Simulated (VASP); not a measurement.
Computed with PBE GGA, VASP's PBE PAW potentials (set 64) (plane waves; VASP 6.6.1).

VASP ran on this input.

**INCAR**
```
SYSTEM = MnAs
PREC = Accurate
ENCUT = 400
EDIFF = 1E-7
NELM = 100
ALGO = Normal
LREAL = .FALSE.
LASPH = .TRUE.
ISMEAR = -5
GGA = PE
LMAXMIX = 4
ISPIN = 2
MAGMOM = 2.9 2.9 -0.1 -0.1
LORBIT = 11
LWAVE = .FALSE.
LCHARG = .TRUE.
NEDOS = 601
ISIF = 2
LEFG = .TRUE.
```

File POSCAR:
```
MnAs
1
    1.8231376022    -3.1577664841    -0.0000000000
    1.8231376022     3.1577664841    -0.0000000000
    0.0000000000     0.0000000000     5.4965676850
Mn As
2 2
Direct
  0.0000000000   0.0000000000   0.5000000000
  0.0000000000   0.0000000000   1.0000000000
  0.3333330000   0.6666670000   0.2500000000
  0.6666670000   0.3333330000   0.7500000000
```

File KPOINTS:
```
Automatic mesh
0
Gamma
11 11 6
0 0 0
```

POTCAR, in this order: Mn_pv As (PBE.64 set). Program: vasp_std.

The run wrote:

File OUTCAR:
```
 ion  position               nearest neighbor table
   1  0.000  0.000  0.500-   3 2.51   4 2.51   4 2.51   3 2.51   4 2.51   3 2.51   2 2.75   2 2.75
  LATTYP: Found a hexagonal cell.
 ALAT       =     3.6462747955
 C/A-ratio  =     1.5074474616
 Subroutine PRICEL returns:
 Original cell was already a primitive cell.
 Subroutine GETGRP returns: Found 24 space group operations
The static configuration has the point symmetry D_3d.
 The point group associated with its full space group is D_6h.
The dynamic configuration has the point symmetry D_3d.
The overall configuration has the point symmetry D_3d.
 Subroutine INISYM returns: Found 24 space group operations
 Subroutine IBZKPT returns following result:
 Found     64 irreducible k-points:

 Following reciprocal coordinates:
            Coordinates               Weight
  0.000000  0.000000  0.000000      1.000000
  0.090909  0.000000  0.000000      6.000000
  0.181818  0.000000  0.000000      6.000000
  0.272727  0.000000  0.000000      6.000000
  0.363636  0.000000  0.000000      6.000000
  0.454545  0.000000  0.000000      6.000000
  0.090909  0.090909  0.000000      6.000000
  0.181818  0.090909  0.000000     12.000000
  0.272727  0.090909  0.000000     12.000000
  0.363636  0.090909  0.000000     12.000000
  0.454545  0.090909  0.000000      6.000000
  0.181818  0.181818  0.000000      6.000000
  0.272727  0.181818  0.000000     12.000000
  0.363636  0.181818  0.000000     12.000000
  0.272727  0.272727  0.000000      6.000000
  0.363636  0.272727  0.000000      6.000000
  0.000000  0.000000  0.166667      2.000000
  0.090909  0.000000  0.166667     12.000000
  0.181818  0.000000  0.166667     12.000000
  0.272727  0.000000  0.166667     12.000000
  0.363636  0.000000  0.166667     12.000000
  0.454545  0.000000  0.166667     12.000000
  0.090909  0.090909  0.166667     12.000000
  0.181818  0.090909  0.166667     24.000000
  0.272727  0.090909  0.166667     24.000000
  0.363636  0.090909  0.166667     24.000000
  0.454545  0.090909  0.166667     12.000000
  0.181818  0.181818  0.166667     12.000000
  0.272727  0.181818  0.166667     24.000000
  0.363636  0.181818  0.166667     24.000000
  0.272727  0.272727  0.166667     12.000000
  0.363636  0.272727  0.166667     12.000000
  0.000000  0.000000  0.333333      2.000000
  0.090909  0.000000  0.333333     12.000000
  0.181818  0.000000  0.333333     12.000000
  0.272727  0.000000  0.333333     12.000000
  0.363636  0.000000  0.333333     12.000000
  0.454545  0.000000  0.333333     12.000000
  0.090909  0.090909  0.333333     12.000000
  0.181818  0.090909  0.333333     24.000000
   k-points           NKPTS =     64   k-points in BZ     NKDIM =     64   number of bands    NBANDS=     25
   number of dos      NEDOS =    601   number of ions     NIONS =      4
   total plane-waves  NPLWV =  20736
   dimension x,y,z NGX =    24 NGY =   24 NGZ =   36
   dimension x,y,z NGXF=    48 NGYF=   48 NGZF=   72
   ions per type =               2   2
   PREC   = accura    normal or accurate (medium, high low for compatibility)
   ISTART =      0    job   : 0-new  1-cont  2-samecut
   ICHARG =      2    charge: 1-file 2-atom 10-const
   ISPIN  =      2    spin polarized calculation?
   LNONCOLLINEAR =      F non collinear calculations
   LSORBIT =      F    spin-orbit coupling
   INIWAV =      1    electr: 0-lowe 1-rand  2-diag
   ENCUT  =  400.0 eV  29.40 Ry    5.42 a.u.   5.95  5.95  8.96*2*pi/ulx,y,z
   NELM   =    100;   NELMIN=  2; NELMDL= -5     # of ELM steps
   EDIFF  = 0.1E-06   stopping-criterion for ELM
   LREAL  =      F    real-space projection
...
```

OSZICAR:
```
       N       E                     dE             d eps       ncg     rms          rms(c)
DAV:   1     0.295404078462E+03    0.29540E+03   -0.17430E+04  7184   0.129E+03
DAV:   2    -0.130929410338E+02   -0.30850E+03   -0.29750E+03  6528   0.385E+02
DAV:   3    -0.305838000942E+02   -0.17491E+02   -0.17003E+02  7773   0.976E+01
DAV:   4    -0.309525202079E+02   -0.36872E+00   -0.36617E+00  6888   0.134E+01
DAV:   5    -0.309573966470E+02   -0.48764E-02   -0.48463E-02  7362   0.181E+00    0.179E+01
DAV:   6    -0.320607650499E+02   -0.11034E+01   -0.42318E+01  6733   0.658E+01    0.213E+01
DAV:   7    -0.281760658910E+02    0.38847E+01   -0.16946E+01  6533   0.457E+01    0.528E+00
DAV:   8    -0.282724166675E+02   -0.96351E-01   -0.10849E+00  6600   0.557E+00    0.294E+00
DAV:   9    -0.282672059381E+02    0.52107E-02   -0.19430E-01  6738   0.354E+00    0.112E+00
DAV:  10    -0.282695454934E+02   -0.23396E-02   -0.19985E-02  6797   0.103E+00    0.605E-01
DAV:  11    -0.282697222421E+02   -0.17675E-03   -0.44137E-03  7031   0.595E-01    0.189E-01
DAV:  12    -0.282696797146E+02    0.42528E-04   -0.56774E-04  7887   0.200E-01    0.564E-02
DAV:  13    -0.282695893736E+02    0.90341E-04   -0.74855E-05  7102   0.592E-02    0.248E-02
DAV:  14    -0.282695910682E+02   -0.16946E-05   -0.15204E-05  6992   0.320E-02    0.832E-03
DAV:  15    -0.282695967012E+02   -0.56329E-05   -0.14720E-06  6771   0.880E-03    0.342E-03
DAV:  16    -0.282695967127E+02   -0.11541E-07   -0.22084E-07  5156   0.340E-03
   1 F= -.28269597E+02 E0= -.28269597E+02  d E =0.000000E+00  mag=     5.5733
```

### OUTCAR
```
------------------------ aborting loop because EDIFF is reached ----------------------------------------
  FORCE on cell =-STRESS in cart. coord.  units (eV):
  Direction    XX          YY          ZZ          XY          YZ          ZX
  --------------------------------------------------------------------------------------
  Total       -0.1465271     -0.1465270     -0.1073094      0.0000000      0.0000000      0.0000000
  in kB       -3.7094315     -3.7094304     -2.7166112      0.0000000      0.0000000      0.0000000
  external PRESSURE =      -3.3784910 kB  Pullay stress =       0.0000000 kB
  volume of cell :       63.29
      direct lattice vectors                 reciprocal lattice vectors
     1.823137602 -3.157766484  0.000000000     0.274252475 -0.158339764  0.000000000
     1.823137602  3.157766484  0.000000000     0.274252475  0.158339764  0.000000000
     0.000000000  0.000000000  5.496567685     0.000000000  0.000000000  0.181931718
 POSITION                                       TOTAL-FORCE (eV/Angst)
 -----------------------------------------------------------------------------------
      0.00000      0.00000      2.74828         0.000000      0.000000     -0.000000
      0.00000      0.00000      0.00000         0.000000      0.000000     -0.000000
      1.82314      1.05259      1.37414         0.000000     -0.000000     -0.000000
      1.82314     -1.05259      4.12243        -0.000000      0.000000      0.000000
 -----------------------------------------------------------------------------------
    total drift:                               -0.000000     -0.000000      0.000000
  FREE ENERGIE OF THE ION-ELECTRON SYSTEM (eV)
  ---------------------------------------------------
  free  energy   TOTEN  =       -28.2695967127 eV

  energy  without entropy=      -28.2695967127  energy(sigma->0) =      -28.26959671

 total charge

# of ion       s       p       d       tot
------------------------------------------
    1        0.294   6.270   5.122  11.685
    2        0.294   6.270   5.122  11.685
    3        1.215   1.539   0.063   2.817
    4        1.215   1.539   0.063   2.817
--------------------------------------------------
tot          3.018  15.617  10.369  29.004

 magnetization (x)

# of ion       s       p       d       tot
------------------------------------------
    1        0.031   0.024   2.805   2.860
    2        0.031   0.024   2.805   2.860
    3       -0.000  -0.124   0.007  -0.118
    4       -0.000  -0.124   0.007  -0.118
--------------------------------------------------
tot          0.062  -0.201   5.624   5.485

 Electric field gradients after diagonalization (V/A^2)
 (convention: |V_zz| > |V_xx| > |V_yy|)
----------------------------------------------------------------------
 ion       V_xx      V_yy      V_zz     asymmetry (V_yy - V_xx)/ V_zz
----------------------------------------------------------------------
   1      23.099    23.072   -46.170       0.001
   2      23.099    23.072   -46.170       0.001
   3      -8.564    -8.564    17.128       0.000
   4      -8.564    -8.564    17.128       0.000
```
(Selected blocks of OUTCAR.)

For a metal the tetrahedron method with Blöchl corrections gives inexact stress and forces.

The compound is MnAs in the NiAs type structure. It was relaxed first, which changed the volume by -7 %.
